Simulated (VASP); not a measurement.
# LiMg (P4/mmm) in VASP: further runs

The runs below take LiMg through single point, relaxation of volume and atoms at fixed shape, with PBEsol.

All numbers are computed with VASP 6.6.1; they aren't measurements. Logs are shortened: lines on timing, memory, paths and dates and some standing lists are left out, and cuts for length are marked.

### Step 1. The cell of the first run

Symmetry: P4/mmm, No. 123, tetragonal system. The conventional cell has a = 3.078 Å, b = 3.078 Å, c = 4.353 Å, α = 90.00°, β = 90.00°, γ = 90.00°. Within 4.1 Å of Li (site symmetry 4/mmm) lie 4 Li at 3.08 Å and 8 Mg at 3.08 Å. Within 4.1 Å of Mg (site symmetry 4/mmm) lie 8 Li at 3.08 Å and 4 Mg at 3.08 Å.

### Step 2. Single point, PBEsol

INCAR reads:

```
PREC = Accurate ; ENCUT = 520
EDIFF = 1E-6 ; ISMEAR = -1
SIGMA = 0.1 ; LREAL = False
LASPH = True ; NELM = 100
ALGO = Normal ; ISIF = 2
LWAVE = False ; LCHARG = True
GGA = PS ; LELF = True
LVHAR = True ; NBANDS = 13
```

KPOINTS reads:

```
regular mesh
0
Gamma
  6 6 6
```

POSCAR reads:

```
LiMg
1.0
    4.3534373615      0.0000000000      0.0000000000
    0.0000000000      4.3534373615      0.0000000000
    0.0000000000      0.0000000000      4.3534373615
Li Mg
2 2
Direct
    0.0000000000      0.0000000000      0.0000000000
    0.0000000000      0.5000000000      0.5000000000
    0.5000000000      0.0000000000      0.5000000000
    0.5000000000      0.5000000000      0.0000000000
```

Potentials or basis: VASP PAW PBE potentials, release 64 (Li_sv, Mg).

Run with:

```
> cat potpaw_PBE.64/Li_sv/POTCAR potpaw_PBE.64/Mg/POTCAR > POTCAR
> mpirun -np 1 vasp_std > vasp.out
```

OUTCAR:

```text
PREC = Accurate
   ENCUT = 520
   EDIFF = 1E-6
   ISMEAR = -1
   LREAL = False
   LASPH = True
   NELM = 100
   ISIF = 2
   GGA = PS

 ion  position               nearest neighbor table
   1  0.000  0.000  0.000-   3 3.08   4 3.08   3 3.08   4 3.08   3 3.08   4 3.08   3 3.08   4 3.08

   2  0.000  0.500  0.500-   3 3.08   4 3.08   4 3.08   3 3.08   3 3.08   4 3.08   4 3.08   3 3.08

   3  0.500  0.000  0.500-   1 3.08   2 3.08   4 3.08   1 3.08   4 3.08   2 3.08   4 3.08   4 3.08
                             1 3.08   2 3.08   1 3.08   2 3.08
   4  0.500  0.500  0.000-   1 3.08   2 3.08   3 3.08   2 3.08   3 3.08   1 3.08   3 3.08   3 3.08
                             1 3.08   2 3.08   2 3.08   1 3.08

  LATTYP: Found a simple cubic cell.
 ALAT       =     4.3534373615

  Lattice vectors:

 A1 = (   4.3534373615,   0.0000000000,   0.0000000000)
 A2 = (   0.0000000000,   4.3534373615,   0.0000000000)
 A3 = (   0.0000000000,   0.0000000000,   4.3534373615)

Analysis of symmetry for initial positions (statically):
=====================================================================
 Subroutine PRICEL returns following result:

  LATTYP: Found a simple tetragonal cell.
 ALAT       =     3.0783450798
 C/A-ratio  =     1.4142135624

  Lattice vectors:

 A1 = (   0.0000000000,   2.1767186807,  -2.1767186807)
 A2 = (   0.0000000000,   2.1767186807,   2.1767186807)
 A3 = (   4.3534373615,   0.0000000000,   0.0000000000)

   2 primitive cells build up your supercell.

 Routine SETGRP: Setting up the symmetry group for a
 simple cubic supercell.

 Subroutine GETGRP returns: Found 16 space group operations
 (whereof 16 operations were pure point group operations)
 out of a pool of 48 trial point group operations.

The static configuration has the point symmetry D_4h.

Analysis of symmetry for dynamics (positions and initial velocities):
=====================================================================
 Subroutine PRICEL returns following result:

  LATTYP: Found a simple tetragonal cell.
 ALAT       =     3.0783450798
 C/A-ratio  =     1.4142135624

  Lattice vectors:

 A1 = (   0.0000000000,   2.1767186807,  -2.1767186807)
 A2 = (   0.0000000000,   2.1767186807,   2.1767186807)
 A3 = (   4.3534373615,   0.0000000000,   0.0000000000)

   2 primitive cells build up your supercell.

 Routine SETGRP: Setting up the symmetry group for a
 simple cubic supercell.

 Subroutine GETGRP returns: Found 16 space group operations
 (whereof 16 operations were pure point group operations)
 out of a pool of 48 trial point group operations.

The dynamic configuration has the point symmetry D_4h.

 Subroutine INISYM returns: Found 16 space group operations
 (whereof 16 operations are pure point group operations),
 and found     2 'primitive' translations

----------------------------------------------------------------------------------------

                                     Primitive cell

  volume of cell :      41.2541

  direct lattice vectors                    reciprocal lattice vectors
     0.000000000  2.176718681 -2.176718681     0.000000000  0.229703546 -0.229703546
     0.000000000  2.176718681  2.176718681     0.000000000  0.229703546  0.229703546
     4.353437361  0.000000000  0.000000000     0.229703546  0.000000000  0.000000000

  length of vectors
     3.078345080  3.078345080  4.353437361     0.324849870  0.324849870  0.229703546

  position of ions in fractional coordinates (direct lattice)
     0.000000000  0.000000000  0.000000000
     0.500000000  0.500000000  0.500000000

  ion indices of the primitive-cell ions
   primitive index   ion index
                 1           1
                 2           3

----------------------------------------------------------------------------------------

 KPOINTS: regular mesh

Automatic generation of k-mesh.
 Grid dimensions read from file:
 generate k-points for:    6    6    6

 Generating k-lattice:

  Cartesian coordinates                     Fractional coordinates (reciprocal lattice)
     0.038283924  0.000000000  0.000000000     0.166666667  0.000000000  0.000000000
     0.000000000  0.038283924  0.000000000     0.000000000  0.166666667  0.000000000
     0.000000000  0.000000000  0.038283924     0.000000000  0.000000000  0.166666667

  Length of vectors
     0.038283924  0.038283924  0.038283924

  Shift w.r.t. Gamma in fractional coordinates (k-lattice)
     0.000000000  0.000000000  0.000000000

 Subroutine IBZKPT returns following result:
 ===========================================

 Found     40 irreducible k-points:

 Following reciprocal coordinates:
            Coordinates               Weight
  0.000000  0.000000  0.000000      1.000000
  0.166667  0.000000  0.000000      2.000000
  0.000000  0.166667  0.000000      4.000000
  0.333333  0.000000  0.000000      2.000000
  0.000000  0.333333  0.000000      4.000000
  0.500000  0.000000  0.000000      1.000000
[... 16 lines left out ...]
  0.166667  0.166667  0.166667      8.000000
  0.333333  0.166667  0.166667      8.000000
 [... further k-points ...]
   k-points           NKPTS =     40   k-points in BZ     NKDIM =     40   number of bands    NBANDS=     13
   number of dos      NEDOS =    301   number of ions     NIONS =      4
   total plane-waves  NPLWV =  32768
   dimension x,y,z NGX =    32 NGY =   32 NGZ =   32
   dimension x,y,z NGXF=    64 NGYF=   64 NGZF=   64
   ions per type =               2   2
   NGX,Y,Z   is equivalent  to a cutoff of  12.22, 12.22, 12.22 a.u.
   NGXF,Y,Z  is equivalent  to a cutoff of  24.44, 24.44, 24.44 a.u.
 SYSTEM =  unknown system
   PREC   = accura    normal or accurate (medium, high low for compatibility)
   ISTART =      0    job   : 0-new  1-cont  2-samecut
   ICHARG =      2    charge: 1-file 2-atom 10-const
   ISPIN  =      1    spin polarized calculation?
   LNONCOLLINEAR =      F non collinear calculations
   LSORBIT =      F    spin-orbit coupling
   LASPH  =      T    aspherical Exc in radial PAW
   ENCUT  =  520.0 eV  38.22 Ry    6.18 a.u.   8.09  8.09  8.09*2*pi/ulx,y,z
   NELM   =    100;   NELMIN=  2; NELMDL= -5     # of ELM steps
   EDIFF  = 0.1E-05   stopping-criterion for ELM
   LREAL  =      F    real-space projection
   EDIFFG = 0.1E-04   stopping-criterion for IOM
   NSW    =      0    number of steps for IOM
   IBRION =     -1    ionic relax: 0-MD 1-quasi-New 2-CG
   NFREE  =      0    steps in history (QN), initial steepest desc. (CG)
   ISIF   =      2    stress and relaxation
   ISYM   =      2    0-nonsym 1-usesym 2-fastsym
   POTIM  = 0.5000    time-step for ionic-motion
   TEBEG  =    0.0;   TEEND  =   0.0 temperature during run
   PSTRESS=    0.0 pullay stress
   NELECT =      10.0000    total number of electrons
   NUPDOWN=      -1.0000    fix difference up-down
   EMIN   =  10.00;   EMAX   =-10.00  energy-range for DOS
   EFERMI =   0.00;   METHOD = LEGACY
   ISMEAR =    -1;   SIGMA  =   0.10  broadening in eV -4-tet -1-fermi 0-gaus
   EFERMI_NEDOS =   21; number of points for ismear=-14 and -15
   IALGO  =     38    algorithm
   IMIX   =      4    mixing-type and parameters
     AMIX     =   0.40;   BMIX     =  1.00
     AMIX_MAG =   1.60;   BMIX_MAG =  1.00
  volume/ion in A,a.u.               =      20.63       139.20
  Fermi-wavevector in a.u.,A,eV,Ry     =   0.810169  1.530998  8.930518  0.656375
  Thomas-Fermi vector in A             =   1.919295
   LORBIT       =      0    0 simple, 1 ext, 2 COOP (PROOUT), +10 PAW based schemes
   GGA     = PS    functional components
   LHFCALC =     F    Hartree Fock is set to
   AEXX    =    0.0000 exact exchange contribution
   IVDW    =     0    specifies the selected vdW correction
   LEPSILON=     F    determine dielectric tensor
   LRPA    =     F    only Hartree local field effects (RPA)
 non-spin polarized calculation
  energy-cutoff  :      520.00
  volume of cell :       82.51
 maximum number of plane-waves:      2272
   NGX = 17   NGY = 17   NGZ = 17

 number of electron      10.0000010 magnetization

 Free energy of the ion-electron system (eV)
  ---------------------------------------------------
  ext. energy  EPLUGINS =         0.00000000
  ---------------------------------------------------
  free energy    TOTEN  =        -7.53675840 eV

  energy without entropy =       -7.48193279  energy(sigma->0) =       -7.50934560

 E-fermi :   1.7527     XC(G=0):  -7.9905

 val. band max:        1.7334140366   @ k =   0.3333   0.1667   0.0000
 cond. band min:       1.7560887441   @ k =   0.5000   0.3333   0.3333
 fundamental gap:      0.0226747076
 Fermi energy:         1.7527036429

 k-point     1 :       0.0000    0.0000    0.0000
  band No.  band energies     occupation
      1     -43.8498      2.00000
      2     -43.8376      2.00000
      3      -3.9012      2.00000
      4       2.4426      0.00201
      5       2.4426      0.00201
      6       2.4576      0.00173
      7       4.0905      0.00000
      8       4.6333      0.00000
      9       4.6593      0.00000
     10       9.3841      0.00000
     11       9.7144      0.00000
     12       9.7833      0.00000
     13       9.7836      0.00000

 k-point     2 :       0.1667    0.0000    0.0000
  band No.  band energies     occupation
      1     -43.8498      2.00000
      2     -43.8375      2.00000
      3      -3.7399      2.00000
      4       1.2280      1.98952
      5       2.6487      0.00026
      6       2.6487      0.00026
      7       4.3037      0.00000
      8       4.5676      0.00000
      9       6.3035      0.00000
     10       7.6224      0.00000
     11       7.6224      0.00000
     12       9.1963      0.00000
     13       9.4577      0.00000
[... 321 lines left out ...]
 k-point    23 :       0.1667    0.1667    0.1667
  band No.  band energies     occupation
      1     -43.8483      2.00000
      2     -43.8391      2.00000
      3      -3.3325      2.00000
      4       1.1892      1.99288
      5       1.5838      1.68829
      6       1.5955      1.65603
      7       5.6839      0.00000
      8       5.8558      0.00000
      9       6.0546      0.00000
     10       6.7819      0.00000
     11       7.1610      0.00000
     12       7.4314      0.00000
     13      10.2060      0.00000

 k-point    24 :       0.3333    0.1667    0.1667
  band No.  band energies     occupation
      1     -43.8482      2.00000
      2     -43.8390      2.00000
      3      -2.8883      2.00000
      4       0.0956      2.00000
      5       1.8307      0.62882
      6       1.9562      0.23123
      7       4.3579      0.00000
      8       4.7057      0.00000
      9       6.7958      0.00000
     10       7.2372      0.00000
     11       7.2584      0.00000
     12       9.0434      0.00000
     13       9.6210      0.00000

 [... further k-points ...]
[... 5 lines left out ...]
  --------------------------------------------------------------------------------------
  -------------------------------------------------------------------------------------
  Total       -0.4164072      0.2006962      0.2006962      0.0000000     -0.0000000     -0.0000000
  in kB       -8.0859660      3.8972014      3.8972014      0.0000000     -0.0000000     -0.0000000
  external PRESSURE =      -0.0971877 kB  Pullay stress =       0.0000000 kB

 VOLUME and BASIS-vectors are now :
 -----------------------------------------------------------------------------
  energy-cutoff  :      520.00
  volume of cell :       82.51
      direct lattice vectors                 reciprocal lattice vectors
     4.353437362  0.000000000  0.000000000     0.229703546  0.000000000  0.000000000
     0.000000000  4.353437362  0.000000000     0.000000000  0.229703546  0.000000000
     0.000000000  0.000000000  4.353437362     0.000000000  0.000000000  0.229703546

 POSITION                                       TOTAL-FORCE (eV/Angst)
 -----------------------------------------------------------------------------------
      0.00000      0.00000      0.00000        -0.000000      0.000000     -0.000000
      0.00000      2.17672      2.17672        -0.000000     -0.000000      0.000000
      2.17672      0.00000      2.17672         0.000000      0.000000     -0.000000
      2.17672      2.17672      0.00000         0.000000      0.000000     -0.000000
 -----------------------------------------------------------------------------------
    total drift:                                0.000000      0.000000      0.000000

  FREE ENERGIE OF THE ION-ELECTRON SYSTEM (eV)
  ---------------------------------------------------
  free  energy   TOTEN  =        -7.5367584027 eV

  energy  without entropy=       -7.4819327942  energy(sigma->0) =       -7.50934560
```

Run time: 37 s. Hardware: 1 thread of AMD EPYC 7R43 (Zen 3), shared host; peak memory 0.15 GiB.

Results:

```yaml
Free_energy: -7.5368 eV
Band_gap_on_the_k_mesh: zero (band 5 reaches 4.28 eV, above the bottom of band 6 at 0.12 eV)
```

Caveat: the cutoff is under 1.25 times the usual one of these potentials, so pressure, stress and relaxed cells hold a basis-set (Pulay) error; the PAW data sets were made with another functional, which shifts forces and pressure a little.

### Step 3. Relaxation of volume and atoms at fixed shape, PBEsol

This run uses another cell than the first one, of 22.40 Å³/atom, 1.086 times its volume.

INCAR reads:

```
SYSTEM = LiMg
ALGO = Normal
EDIFF = 1E-6
EDIFFG = -0.01
ENCUT = 600
GGA = PS
IBRION = 2
ISIF = 8
ISMEAR = -1
LASPH = .True.
LCHARG = .False.
LREAL = .False.
LWAVE = .False.
NELM = 100
NSW = 80
PREC = Accurate
SIGMA = 0.1
```

KPOINTS reads:

```
k-points
0
Gamma
  6 6 6
  0 0 0
```

POSCAR reads:

```
LiMg
1.0
    4.4750000000      0.0000000000      0.0000000000
    0.0000000000      4.4750000000      0.0000000000
    0.0000000000      0.0000000000      4.4750000000
Li Mg
2 2
Direct
    0.0000000000      0.0000000000      0.0000000000
    0.0000000000      0.5000000000      0.5000000000
    0.5000000000      0.0000000000      0.5000000000
    0.5000000000      0.5000000000      0.0000000000
```

Potentials or basis: VASP PAW PBE potentials, release 64 (Li_sv, Mg).

Run with:

```
> cat potpaw_PBE.64/Li_sv/POTCAR potpaw_PBE.64/Mg/POTCAR > POTCAR
> mpirun -np 1 vasp_std > vasp.out
```

OUTCAR:

```text
SYSTEM = LiMg
   EDIFF = 1E-6
   EDIFFG = -0.01
   ENCUT = 600
   GGA = PS
   IBRION = 2
   ISIF = 8
   ISMEAR = -1
   LASPH = .True.
   LREAL = .False.
   NELM = 100
   NSW = 80
   PREC = Accurate

 ion  position               nearest neighbor table
   1  0.000  0.000  0.000-
   2  0.000  0.500  0.500-
   3  0.500  0.000  0.500-   4 3.16   4 3.16   4 3.16   4 3.16
   4  0.500  0.500  0.000-   3 3.16   3 3.16   3 3.16   3 3.16

  LATTYP: Found a simple cubic cell.
 ALAT       =     4.4750000000

  Lattice vectors:

 A1 = (   4.4750000000,   0.0000000000,   0.0000000000)
 A2 = (   0.0000000000,   4.4750000000,   0.0000000000)
 A3 = (   0.0000000000,   0.0000000000,   4.4750000000)

Analysis of symmetry for initial positions (statically):
=====================================================================
 Subroutine PRICEL returns following result:

  LATTYP: Found a simple tetragonal cell.
 ALAT       =     3.1643028458
 C/A-ratio  =     1.4142135624

  Lattice vectors:

 A1 = (   0.0000000000,   2.2375000000,  -2.2375000000)
[... 192 lines left out ...]
  --------------------------------------------------------------------------------------
  -------------------------------------------------------------------------------------
  Total       -1.2602370     -0.8557637     -0.8557637      0.0000000      0.0000000      0.0000000
  in kB      -22.5311668    -15.2997849    -15.2997849      0.0000000      0.0000000      0.0000000
  external PRESSURE =     -17.7102456 kB  Pullay stress =       0.0000000 kB
[... 101 lines left out ...]
--------------------------------------- Ionic step        4  -------------------------------------------

 number of electron       9.9999980 magnetization

 Free energy of the ion-electron system (eV)
  ---------------------------------------------------
  ext. energy  EPLUGINS =         0.00000000
  ---------------------------------------------------
  free energy    TOTEN  =        -7.54194807 eV

  energy without entropy =       -7.48723433  energy(sigma->0) =       -7.51459120

 E-fermi :   1.7623     XC(G=0):  -7.9981

 val. band max:        1.7434936613   @ k =   0.3333   0.1667   0.0000
 cond. band min:       1.7704699491   @ k =   0.5000   0.3333   0.3333
 fundamental gap:      0.0269762878
 Fermi energy:         1.7623255863

 k-point     1 :       0.0000    0.0000    0.0000
  band No.  band energies     occupation
      1     -43.8316      2.00000
      2     -43.8193      2.00000
      3      -3.8995      2.00000
      4       2.4533      0.00199
      5       2.4533      0.00199
      6       2.4681      0.00172
      7       4.1084      0.00000
      8       4.6435      0.00000
      9       4.6725      0.00000
[... 265 lines left out ...]
 k-point    24 :       0.3333    0.1667    0.1667
  band No.  band energies     occupation
      1     -43.8301      2.00000
      2     -43.8208      2.00000
      3      -2.8849      2.00000
      4       0.1018      2.00000
      5       1.8418      0.62227
      6       1.9652      0.23235
      7       4.3732      0.00000
      8       4.7177      0.00000
      9       6.8135      0.00000

 [... further k-points ...]
[... 5 lines left out ...]
  --------------------------------------------------------------------------------------
  -------------------------------------------------------------------------------------
  Total       -0.4108661      0.2139342      0.2139342     -0.0000000     -0.0000000     -0.0000000
  in kB       -7.9983227      4.1646537      4.1646537     -0.0000000     -0.0000000     -0.0000000
  external PRESSURE =       0.1103282 kB  Pullay stress =       0.0000000 kB
[... 19 lines left out ...]
  FREE ENERGIE OF THE ION-ELECTRON SYSTEM (eV)
  ---------------------------------------------------
  free  energy   TOTEN  =        -7.5419480696 eV

  energy  without entropy=       -7.4872343308  energy(sigma->0) =       -7.51459120

 reached required accuracy - stopping structural energy minimisation
```

CONTCAR:

```text
LiMg
   1.00000000000000
     4.3498137639098777    0.0000000000000000    0.0000000000000000
     0.0000000000000000    4.3498137639098777    0.0000000000000000
     0.0000000000000000    0.0000000000000000    4.3498137639098777
  Li              Mg
     2     2
Direct
     1.0000000000000000    0.0000000000000000    0.0000000000000000
     1.0000000000000000    0.5000000000000000    0.5000000000000000
     0.5000000000000000    0.0000000000000000    0.5000000000000000
     0.5000000000000000    0.5000000000000000    0.0000000000000000

  0.00000000E+00  0.00000000E+00  0.00000000E+00
  0.00000000E+00  0.00000000E+00  0.00000000E+00
  0.00000000E+00  0.00000000E+00  0.00000000E+00
  0.00000000E+00  0.00000000E+00  0.00000000E+00
```

Run time: 1.7 min. Hardware: 1 thread of AMD EPYC 7R43 (Zen 3), shared host; peak memory 0.19 GiB.

What came out:

```yaml
Free_energy: -7.5419 eV
Relaxed_volume: 20.58 Å³/atom
Relaxed_cell: a = 4.350 Å, b = 4.350 Å, c = 4.350 Å, α = 90.00°, β = 90.00°, γ = 90.00°
Space_group_after_relaxing_to_0.05_Å: P4/mmm (No. 123)
Energy_gained_by_relaxing: 10.7 meV/atom
Ionic_steps: 4
Pressure_after_relaxing: 0.0 GPa
Band_gap_on_the_k_mesh: zero (band 5 reaches 4.29 eV, above the bottom of band 6 at 0.13 eV)
```

Stress tensor (GPa, compression positive):
```
-0.80  0.00  0.00
 0.00  0.42  0.00
 0.00  0.00  0.42
```

Step by step:
```
step  energy change (eV)  largest force (eV/Å)  pressure (GPa)  volume (Å³)
   1              0.0000                0.0000           -1.77        89.61
   2             -0.0285                0.0000           -1.09        86.44
   3             -0.0429                0.0000           -0.09        82.64
   4             -0.0430                0.0000            0.01        82.30
```

Final structure:
```yaml
crystal:
  lattice:
    - [4.34981, 0.00000, 0.00000]
    - [0.00000, 4.34981, 0.00000]
    - [0.00000, 0.00000, 4.34981]
  atoms:
    - { symbol: Li, position: [0.00000, 0.00000, 0.00000] }
    - { symbol: Li, position: [0.00000, 0.50000, 0.50000] }
    - { symbol: Mg, position: [0.50000, 0.00000, 0.50000] }
    - { symbol: Mg, position: [0.50000, 0.50000, 0.00000] }
```

Caveat: the cutoff is under 1.25 times the usual one of these potentials, so pressure, stress and relaxed cells hold a basis-set (Pulay) error; the PAW data sets were made with another functional, which shifts forces and pressure a little.
